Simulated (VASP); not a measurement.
Consider the following.

```
Hf
1.0
    1.43614    -2.48747     0.00000
    1.43614     2.48747     0.00000
    0.00000     0.00000     4.65667
Hf
2
Direct
  0.33333   0.66667   0.25000
  0.66667   0.33333   0.75000
```

Level of theory: PBEsol GGA, VASP's PBE PAW potentials (set 64) (plane waves; VASP). Settings: 500 eV cut-off, 15×15×8 Γ-centred mesh, first-order Methfessel-Paxton smearing of 0.10 eV, potentials Hf_pv.

Problem. The ions, cell shape and volume at an external pressure of 45.0 GPa are relaxed. Predict the relaxed structure.

Solution. 
```
Hf
1.0
    1.43393    -2.48364     0.00000
    1.43393     2.48364     0.00000
    0.00000     0.00000     4.66614
Hf
2
Cartesian
  1.43393   0.82788   1.16653
  1.43393  -0.82788   3.49960
```
Space group P6_3/mmc (194), at a tolerance of 0.03 Å.

Problem. How do energy and volume change from the first to the last step?

Solution. The energy (σ→0) changes by +4.8 meV/atom and the volume by -0.1 %, in 5 ionic steps.

```json
[
 {"step": "1", "E(σ→0) (eV)": "-19.8552", "max force (eV/Å)": "0.000", "pressure (GPa)": "44.82", "volume (Å³)": "33.27"},
 {"step": "2", "E(σ→0) (eV)": "-19.8305", "max force (eV/Å)": "0.000", "pressure (GPa)": "45.42", "volume (Å³)": "33.18"},
 {"step": "3", "E(σ→0) (eV)": "-19.8383", "max force (eV/Å)": "0.000", "pressure (GPa)": "45.23", "volume (Å³)": "33.21"},
 {"step": "4", "E(σ→0) (eV)": "-19.8550", "max force (eV/Å)": "0.000", "pressure (GPa)": "44.72", "volume (Å³)": "33.27"},
 {"step": "5", "E(σ→0) (eV)": "-19.8456", "max force (eV/Å)": "0.000", "pressure (GPa)": "45.00", "volume (Å³)": "33.24"}
]
```

The crystal is elemental Hf in the hcp structure. This run relaxes it under an external pressure of 45 GPa, from a cell already compressed to nearly that pressure, so the small volume change isn't the full compression from ambient pressure. Symmetry was kept, so distortions that lower it aren't found.
